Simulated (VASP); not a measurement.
Level of theory: PBE GGA, VASP's PBE PAW potentials (set 64) (plane waves; VASP).

VASP ran on this input.

INCAR:
```
SYSTEM = Sb54
PREC = Normal; ENCUT = 380; LREAL = Auto
LASPH = .TRUE.; ISYM = 0
EDIFF = 1E-5; NELM = 100; NELMIN = 4
ALGO = Fast; LMAXMIX = 4
ISMEAR = 0; SIGMA = 0.05
GGA = PE
ISIF = 2
LWAVE = .TRUE.; LCHARG = .FALSE.; LORBIT = 11
NEDOS = 601
```

KPOINTS:
```
K-points
0
gamma
 1 1 1
0 0 0
```

POSCAR:
```
Sb54
1
   11.4368334854    -6.4576818111    -0.1115685458
   11.6630945437     6.8555143021     0.3838470635
    8.2664537074     0.5577152692    11.2046085108
Sb
54
Direct
  0.6914785448   0.2833046861   0.5879459007
  0.1026433106   0.5668210970   0.0206071993
  0.6671384116   0.3464384273   0.2559781621
  0.5210945759   0.6663753177   0.4442563135
  0.1037005945   0.2234808650   0.8623411052
  0.7044920994   0.2815298626   0.8947203704
  0.5323869121   0.4103235172   0.7509246114
  0.3429858148   0.7007939544   0.2758691079
  0.3134062422   0.6601778742   0.9050653647
  0.8705919153   0.1505853263   0.0718791498
  0.4249300255   0.0375928945   0.6144872317
  0.3596741764   0.2710527517   0.6834291618
  0.3754694735   0.9110102502   0.2633453554
  0.0004687723   0.9694242515   0.2599557056
  0.9611243706   0.9257407434   0.0294771749
  0.8740245857   0.1473738462   0.3727900465
  0.1226339189   0.7205831840   0.4896623156
  0.3594258696   0.2579158561   0.9114763083
  0.6191214042   0.0756587982   0.1066595481
  0.0425020443   0.1900075737   0.6056902594
  0.2618481235   0.6015678869   0.6604753951
  0.8452849430   0.6382132953   0.8888957921
  0.2018153512   0.7493668179   0.0990601082
  0.9656939032   0.3847335734   0.6825935393
  0.7455452507   0.6926611651   0.2404018491
  0.6414983241   0.8981198122   0.0257571515
  0.5662110884   0.7206893937   0.7402845611
  0.9197996445   0.8137137374   0.9000759996
  0.5761543404   0.0731338414   0.7652554930
  0.4845016336   0.4591516853   0.4323546185
  0.0375338593   0.3326981882   0.2209397719
  0.8360062795   0.7870155668   0.3857126322
  0.2623598521   0.1627862690   0.3790538953
  0.0462957481   0.5833795252   0.3208900406
  0.8198701993   0.1133775149   0.7736487836
  0.2347934147   0.0496378105   0.0883850676
  0.1765842685   0.8403524808   0.6754181794
  0.4110021942   0.2779942075   0.4004471244
  0.1159020174   0.4549444181   0.8870483080
  0.6510759275   0.5042154495   0.9562882920
  0.1352291041   0.9842449133   0.4387606547
  0.9039771260   0.4086711549   0.4231664478
  0.5636703518   0.7013966670   0.0481712672
  0.1642896189   0.0044323274   0.8173855145
  0.6838762719   0.6017531606   0.5727282259
  0.8427481293   0.7386288117   0.6173057553
  0.4420605051   0.9222234276   0.4753566115
  0.3796462218   0.9231958863   0.9263314402
  0.6911131307   0.0068060412   0.5495396063
  0.6294112739   0.0585726973   0.3301226813
  0.1722443593   0.4725021805   0.4916350197
  0.4123850570   0.4676708915   0.1159004590
  0.8096338186   0.5120983995   0.1502365599
  0.3806456066   0.2638597252   0.1138127614
```

POTCAR, in this order: Sb (PBE.64 set). Program: vasp_gam.

Output

**OSZICAR**
```
       N       E                     dE             d eps       ncg     rms          rms(c)
DAV:   1     0.192341634089E+04    0.19234E+04   -0.82987E+04   328   0.107E+03
DAV:   2     0.219073417030E+02   -0.19015E+04   -0.18304E+04   424   0.213E+02
DAV:   3    -0.211367629791E+03   -0.23327E+03   -0.22584E+03   392   0.832E+01
DAV:   4    -0.220051352755E+03   -0.86837E+01   -0.85791E+01   376   0.162E+01
DAV:   5    -0.220388356469E+03   -0.33700E+00   -0.33546E+00   488   0.306E+00    0.144E+01
RMM:   6    -0.220141744344E+03    0.24661E+00   -0.41002E-01   334   0.949E-01    0.857E+00
RMM:   7    -0.220083606613E+03    0.58138E-01   -0.64446E-01   372   0.128E+00    0.484E-01
RMM:   8    -0.220081653968E+03    0.19526E-02   -0.86967E-02   369   0.629E-01    0.219E-01
RMM:   9    -0.220085273752E+03   -0.36198E-02   -0.28963E-02   418   0.312E-01    0.166E-01
RMM:  10    -0.220085879567E+03   -0.60582E-03   -0.33517E-03   402   0.126E-01    0.619E-02
RMM:  11    -0.220086090689E+03   -0.21112E-03   -0.11611E-03   438   0.709E-02    0.173E-02
RMM:  12    -0.220086116964E+03   -0.26276E-04   -0.20954E-04   402   0.292E-02    0.704E-03
RMM:  13    -0.220086122238E+03   -0.52739E-05   -0.37768E-05   293   0.119E-02
   1 F= -.22008612E+03 E0= -.22008608E+03  d E =-.758518E-04
```

### OUTCAR
```
------------------------ aborting loop because EDIFF is reached ----------------------------------------
  FORCE on cell =-STRESS in cart. coord.  units (eV):
  Direction    XX          YY          ZZ          XY          YZ          ZX
  --------------------------------------------------------------------------------------
  Total        0.9455205      0.7072860      1.7102456     -0.4759533      0.1986303     -0.3311079
  in kB        0.8884723      0.6646117      1.6070575     -0.4472365      0.1866459     -0.3111305
  external PRESSURE =       1.0533805 kB  Pullay stress =       0.0000000 kB
  volume of cell :     1705.05
      direct lattice vectors                 reciprocal lattice vectors
    11.436833485 -6.457681811 -0.111568546     0.044924890 -0.074782089 -0.029422038
    11.663094544  6.855514302  0.383847063     0.042399628  0.075697113 -0.035049150
     8.266453707  0.557715269 11.204608511    -0.001005191 -0.003337863  0.090156737
 POSITION                                       TOTAL-FORCE (eV/Angst)
 -----------------------------------------------------------------------------------
     16.07276     -2.19524      6.61930         0.016819     -0.002590      0.014993
      7.95515      3.23451      0.43702        -0.011419      0.006929     -0.021031
     13.78653     -1.79039      2.92668        -0.001718     -0.028442     -0.078776
     17.40409      1.45105      5.17537        -0.033892      0.028678      0.020917
     10.92099      1.34335      9.73641         0.004124      0.023039      0.036691
     18.73683     -2.12035     10.05446         0.003382     -0.028670     -0.017848
     17.08195     -0.20620      8.51192         0.010621      0.023520     -0.000093
     14.37656      2.74327      3.32174        -0.045971      0.004974      0.001357
     18.76577      3.00675     10.35934         0.013861      0.004608     -0.054260
     12.30729     -4.54958      0.76605        -0.008627     -0.012415     -0.064660
     10.37793     -2.14364      6.85211        -0.027471      0.010665      0.030799
     12.92438     -0.08330      7.72147        -0.003051     -0.027593      0.014929
     17.09631      3.96765      3.25848        -0.016064     -0.003580     -0.011772
     13.46076      6.78786      3.28476        -0.020379     -0.001947      0.033042
     22.03289      0.15623      0.57839        -0.047469     -0.006138      0.000798
     14.79656     -4.42594      4.13602         0.038257     -0.068665      0.008122
     13.85454      4.42113      5.74939         0.018485      0.042593     -0.029166
     14.65347     -0.04457     10.27163        -0.044318     -0.015213     -0.001448
      8.84490     -3.41992      1.15505        -0.014832      0.033658      0.028438
      7.70908      1.36594      6.85471         0.048298     -0.001883     -0.010189
     15.47065      2.80148      7.60206        -0.033557     -0.029465      0.001606
     24.45894     -0.58755     10.11040        -0.026361      0.034898     -0.030332
     11.86694      3.88928      1.37506        -0.019227      0.033912     -0.016700
     21.17429     -3.21790      7.68813         0.003991      0.070906      0.008489
     18.59252      0.06813      2.87631         0.031935      0.029803     -0.026713
     18.02449      2.02885      0.56177        -0.056233      0.061105      0.004954
     21.00066      1.69715      8.50806        -0.016463     -0.013593      0.023658
     27.45045      0.14064     10.29472        -0.011215     -0.032203      0.013643
     13.76830     -2.79246      8.53818         0.009199     -0.040005     -0.018139
     14.47033      0.26009      4.96655        -0.012617     -0.044447     -0.029310
      6.13595      2.16166      2.59906        -0.012625     -0.030349     -0.002310
     21.92878      0.21185      4.53058        -0.025064     -0.010863     -0.033674
      8.03259     -0.36685      4.28036         0.064654      0.010224      0.016044
      9.98611      3.87937      3.81421        -0.023780      0.018712     -0.004771
     17.09438     -4.08572      8.62048         0.047526      0.004388      0.055143
      3.99485     -1.12663      0.98318         0.024536      0.031447      0.023075
     17.40399      4.99741      7.87066        -0.035606     -0.028820     -0.002899
     11.25311     -0.52499      4.54771         0.036881      0.033584     -0.016874
     13.96436      2.86514     10.10073        -0.043631     -0.001263      0.011057
     21.23207     -0.21445     10.83574        -0.007486     -0.019880      0.058399
     16.65293      6.11894      5.27885        -0.008906     -0.036587      0.000822
     18.60309     -2.79994      4.79743        -0.023987      0.008763      0.003302
     15.02527      1.19530      0.74608         0.040022     -0.005075      0.008891
      8.68753     -0.57468      9.14186         0.018247     -0.001272     -0.007065
     19.57411      0.02849      6.57188         0.015862     -0.026979      0.047634
     23.35600     -0.03424      7.10617         0.038652     -0.026259      0.009617
     19.74126      3.73274      5.63086         0.034391      0.001192      0.000883
     22.76675      4.39398     10.69119         0.001053      0.053252      0.015182
     12.52627     -4.10984      6.08288        -0.006820     -0.030785     -0.014796
     10.61055     -3.47888      3.65116         0.049343     -0.019650     -0.050364
     11.54485      2.40114      5.67073         0.019547     -0.034643      0.008374
     11.12895      0.60771      1.43212         0.022899      0.022690      0.020564
     16.47422     -1.63387      1.78958         0.007271     -0.020393      0.014954
      8.37163     -0.58572      1.33404         0.018930      0.056126      0.006815
 -----------------------------------------------------------------------------------
    total drift:                               -0.016363      0.046448     -0.020893
  FREE ENERGIE OF THE ION-ELECTRON SYSTEM (eV)
  ---------------------------------------------------
  free  energy   TOTEN  =      -220.0861222384 eV

  energy  without entropy=     -220.0860463866  energy(sigma->0) =     -220.08608431

 total charge

# of ion       s       p       d       tot
------------------------------------------
    1        1.224   1.119   0.035   2.378
    2        1.214   1.139   0.033   2.386
    3        1.236   1.090   0.033   2.359
    4        1.231   1.109   0.035   2.375
    5        1.232   1.105   0.031   2.367
    6        1.215   1.129   0.037   2.381
    7        1.227   1.108   0.033   2.368
    8        1.227   1.113   0.037   2.378
    9        1.230   1.102   0.032   2.363
   10        1.223   1.103   0.030   2.356
   11        1.232   1.090   0.040   2.362
   12        1.236   1.095   0.031   2.362
   13        1.231   1.099   0.037   2.367
   14        1.233   1.098   0.030   2.360
   15        1.225   1.112   0.028   2.365
   16        1.233   1.096   0.033   2.362
   17        1.231   1.106   0.034   2.371
   18        1.227   1.121   0.038   2.386
   19        1.221   1.129   0.035   2.385
   20        1.216   1.129   0.035   2.380
   21        1.227   1.118   0.031   2.376
   22        1.228   1.114   0.030   2.372
   23        1.250   1.057   0.035   2.341
   24        1.221   1.124   0.029   2.373
   25        1.222   1.110   0.027   2.360
   26        1.231   1.092   0.033   2.357
   27        1.221   1.106   0.028   2.355
   28        1.242   1.065   0.034   2.341
   29        1.233   1.095   0.035   2.364
   30        1.244   1.089   0.033   2.365
...
```
(Selected blocks of OUTCAR.)
